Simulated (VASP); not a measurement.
The system is TaAlO3.

```xyz
5
Lattice="3.0488 0.0000 0.0000 0.0000 4.1589 0.0000 -0.6133 0.0000 5.0618" Properties=species:S:1:pos:R:3 pbc="T T T"
Ta    1.5244    2.0794    0.0000
Al   -0.3067    0.0000    2.5309
O     1.2177    3.0101    2.5309
O     1.2177    1.1488    2.5309
O     0.0000    0.0000    0.0000
```

The cell was built by a generator and needn't be a form met in nature.

| Quantity | Value |
| --- | --- |
| Program | VASP 6.6.1 |
| Task | relaxation of cell and atoms |
| Functional | PBE |
| Potentials or basis | VASP PAW PBE potentials, release 64 (Ta_pv, Al, O) |
| Cutoff | 520 eV |
| k mesh | 5 × 4 × 3 |
| Occupations | gaussian, width 0.15 eV |
| Spin | no spin polarisation |

At the start: pressure -22.6 GPa; volume 12.84 Å³/atom.

Q: How do energy, volume and symmetry change on relaxing?

A: Over 12 steps the energy falls by 1258.0 meV/atom and the volume is 10.13 Å³/atom (-21.1 %); space group Pmmm (No. 47, to 0.05 Å).

The path:
```tsv
step	energy change (eV)	largest force (eV/Å)	pressure (GPa)	volume (Å³)
1	0.0000	3.9269	-22.61	64.18
2	-1.3304	10.2883	36.82	48.15
3	-2.4116	3.8377	0.88	53.59
4	-4.8765	3.4327	21.45	46.16
5	-4.9565	3.3222	31.17	44.74
6	-5.8659	2.7319	15.86	49.17
7	-6.0535	1.1467	14.53	47.76
8	-6.0525	1.3673	14.19	47.96
9	-6.2120	0.1039	-8.12	51.96
10	-6.2354	0.2267	-2.69	50.83
11	-6.2852	0.0226	-0.82	50.69
12	-6.2898	0.0592	0.08	50.63
```

Final structure:
```cif
data_structure
_symmetry_space_group_name_H-M 'P 1'
_symmetry_Int_Tables_number 1
_cell_length_a 2.9049
_cell_length_b 4.9010
_cell_length_c 3.5565
_cell_angle_alpha 90.000
_cell_angle_beta 89.822
_cell_angle_gamma 90.000
_cell_volume 50.63
loop_
_atom_site_label
_atom_site_type_symbol
_atom_site_fract_x
_atom_site_fract_y
_atom_site_fract_z
_atom_site_occupancy
Ta1 Ta 0.50000 0.50000 0.00000 1
Al1 Al 0.00000 0.00000 0.50000 1
O1 O 0.50000 0.73706 0.50000 1
O2 O 0.50000 0.26294 0.50000 1
O3 O 0.00000 0.00000 0.00000 1
```

Caveat: the k mesh is coarse (spacing up to 0.42 Å⁻¹), so the values aren't converged; the volume moved by over 15 % at a fixed basis, so the end points are rough.

Cost: the PBE cell relaxation behind this (5 atoms in its input) needed 80 s on one MPI rank of Intel Xeon Platinum 8488C (Sapphire Rapids). Launch command: `mpirun -np 1 vasp_std > vasp.out`. The host was shared with other jobs, which can slow a run.
